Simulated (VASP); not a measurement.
The cell holds one PbI$_{2}$ (1T layered) monolayer, with vacuum along c. Ionisation potential and electron affinity count from the cell's own band edges, surface states included. Spin–orbit coupling is left out; in this lead compound it would lower the conduction band edge markedly and so raise the electron affinity.

Consider the following.

```xyz
3
Lattice="4.5379 0.0000 0.0000 -2.2689 3.9299 0.0000 0.0000 0.0000 19.8838" Properties=species:S:1:pos:R:3 pbc="T T T"
I      2.2689     1.3100     8.0353
I      0.0000     2.6199    11.8485
Pb    -2.2689     3.9299     9.9419
```

Method: PBE GGA with D3 dispersion (Becke-Johnson damping), VASP's PBE PAW potentials (set 64) (plane waves; VASP). Settings: 400 eV cut-off, 12×12×1 Γ-centred mesh, Gaussian smearing of 0.050 eV, potentials I Pb_d.

Problem. Predict its energy to cut it from the bulk, per area, ionisation potential, electron affinity.

Solution. 
```yaml
energy_to_cut_it_from_the_bulk_per_area: 12.4 meV/Å²
ionisation_potential: 6.34 eV
electron_affinity: 3.73 eV
```

The cell is a sheet with vacuum, built from PbI2 (1T layered).
